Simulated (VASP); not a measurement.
The input files of a VASP run:

### POSCAR
```
TiS2
1
    1.7050000000    -2.9531470000     0.0000000000
    1.7050000000     2.9531470000     0.0000000000
    0.0000000000     0.0000000000     5.7000000000
Ti S
1 2
Direct
  0.0000000000   0.0000000000   0.0000000000
  0.3333330000   0.6666670000   0.2500000000
  0.6666670000   0.3333330000   0.7500000000
```

### INCAR
```
SYSTEM = TiS2
PREC = Accurate
ENCUT = 400
EDIFF = 1E-6
NELM = 100
ALGO = Normal
LREAL = .FALSE.
LASPH = .TRUE.
ISMEAR = 1
SIGMA = 0.1
GGA = PE
LMAXMIX = 4
LWAVE = .FALSE.
LCHARG = .FALSE.
ISIF = 2
```

KPOINTS:
```
Automatic mesh
0
Gamma
8 8 4
0 0 0
```

POTCAR, in this order: Ti_sv S (PBE.64 set). Program: vasp_gam.

What VASP printed:

standard output:
```
 POSCAR found type information on POSCAR TiS
 POSCAR found :  2 types and       3 ions
 Reading from existing POTCAR
 Reading from existing POTCAR
 LDA part: xc-table for (Slater+PW92), standard interpolation

 -----------------------------------------------------------------------------
|                                                                             |
|     EEEEEEE  RRRRRR   RRRRRR   OOOOOOO  RRRRRR      ###     ###     ###     |
|     E        R     R  R     R  O     O  R     R     ###     ###     ###     |
|     E        R     R  R     R  O     O  R     R     ###     ###     ###     |
|     EEEEE    RRRRRR   RRRRRR   O     O  RRRRRR       #       #       #      |
|     E        R   R    R   R    O     O  R   R                               |
|     E        R    R   R    R   O     O  R    R      ###     ###     ###     |
|     EEEEEEE  R     R  R     R  OOOOOOO  R     R     ###     ###     ###     |
|                                                                             |
|     You are using the Gamma-point-only version with more than one           |
|     k-point or some other non-Gamma k-point.                                |
|                                                                             |
|       ---->  I REFUSE TO CONTINUE WITH THIS SICK JOB ... BYE!!! <----       |
|                                                                             |
 -----------------------------------------------------------------------------
```

Problem. Read the log: what went wrong, and how is it fixed?

Solution. The cause: the Γ-only program was given a k-mesh. VASP stops with an error: You are using the Gamma-point-only version with more than one k-point or some other non-Gamma k-point. ----> I REFUSE TO CONTINUE WITH THIS SICK JOB ... BYE!!! <---- To mend it, run vasp_std.

The mended run (PBE GGA, plane waves, VASP's PBE PAW potentials (set 64)) converges, and its OSZICAR ends with
```
   1 F= -.19918082E+02 E0= -.19918297E+02  d E =0.645317E-03
```

The compound is TiS2 in the 1T layered structure. The cell was not relaxed at this level.
